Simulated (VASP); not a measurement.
Computed with PBE GGA, VASP's PBE PAW potentials (set 64) (plane waves; VASP).

Input for VASP

File KPOINTS:
```
kpoints
0
gamma
 7 7 7
```

File POSCAR:
```
EuS
1
   -0.0000000000     2.9380081755     2.9380081755
    2.9380081755     0.0000000000     2.9380081755
    2.9380081755     2.9380081755     0.0000000000
Eu S
1 1
Direct
  0.0000000000   0.0000000000   0.0000000000
  0.5000000000   0.5000000000   0.5000000000
```

INCAR:
```
SYSTEM = EuS
PREC = Accurate
ENCUT = 520
EDIFF = 1E-6
NELM = 100
ALGO = Normal
LREAL = .FALSE.
LASPH = .TRUE.
ISMEAR = 0
SIGMA = 0.05
GGA = PE
LMAXMIX = 6
LWAVE = .FALSE.
LCHARG = .FALSE.
IBRION = 2
ISIF = 3
NSW = 60
EDIFFG = -0.01
```

POTCAR, in this order: Eu_2 S (PBE.64 set). Program: vasp_std.

Output of the run:

**OSZICAR**
```
       N       E                     dE             d eps       ncg     rms          rms(c)
DAV:   1     0.666137374164E+02    0.66614E+02   -0.59934E+03   464   0.112E+03
DAV:   2    -0.352065478114E+01   -0.70134E+02   -0.65856E+02   618   0.282E+02
DAV:   3    -0.107750708938E+02   -0.72544E+01   -0.70006E+01   724   0.680E+01
DAV:   4    -0.109150666004E+02   -0.14000E+00   -0.13974E+00   706   0.798E+00
DAV:   5    -0.109167278188E+02   -0.16612E-02   -0.16601E-02   705   0.848E-01    0.137E+01
DAV:   6    -0.106191945285E+02    0.29753E+00   -0.89691E-01   696   0.566E+00    0.958E+00
DAV:   7    -0.106344332375E+02   -0.15239E-01   -0.17583E-01   768   0.282E+00    0.315E+00
DAV:   8    -0.106370622836E+02   -0.26290E-02   -0.24357E-02   704   0.107E+00    0.143E-01
DAV:   9    -0.106373988035E+02   -0.33652E-03   -0.73079E-04   570   0.229E-01    0.117E-01
DAV:  10    -0.106377241089E+02   -0.32531E-03   -0.47765E-04   574   0.171E-01    0.784E-02
DAV:  11    -0.106377142873E+02    0.98215E-05   -0.71193E-05   720   0.542E-02    0.213E-02
DAV:  12    -0.106377152111E+02   -0.92374E-06   -0.35310E-06   550   0.159E-02
   1 F= -.10637715E+02 E0= -.10637715E+02  d E =-.106377E+02
```

File OUTCAR:
```
------------------------ aborting loop because EDIFF is reached ----------------------------------------
  FORCE on cell =-STRESS in cart. coord.  units (eV):
  Direction    XX          YY          ZZ          XY          YZ          ZX
  --------------------------------------------------------------------------------------
  Total        0.0040587      0.0040587      0.0040587      0.0000000     -0.0000000      0.0000000
  in kB        0.1282052      0.1282052      0.1282052      0.0000000     -0.0000000      0.0000000
  external PRESSURE =       0.1282052 kB  Pullay stress =       0.0000000 kB
  volume of cell :       50.72
      direct lattice vectors                 reciprocal lattice vectors
     0.000000000  2.938008175  2.938008175    -0.170183325  0.170183325  0.170183325
     2.938008175  0.000000000  2.938008175     0.170183325 -0.170183325  0.170183325
     2.938008175  2.938008175  0.000000000     0.170183325  0.170183325 -0.170183325
  FREE ENERGIE OF THE ION-ELECTRON SYSTEM (eV)
  ---------------------------------------------------
  free  energy   TOTEN  =       -10.6377152111 eV

  energy  without entropy=      -10.6377152111  energy(sigma->0) =      -10.63771521

 reached required accuracy - stopping structural energy minimisation
```
(Selected blocks of OUTCAR.)

The 4f electrons are frozen in the core of the lanthanide potential, so 4f levels, which can set the real gap, and their magnetism are missing.

The compound is EuS in the rock salt structure. It was relaxed first. The start is the result of an earlier pass.
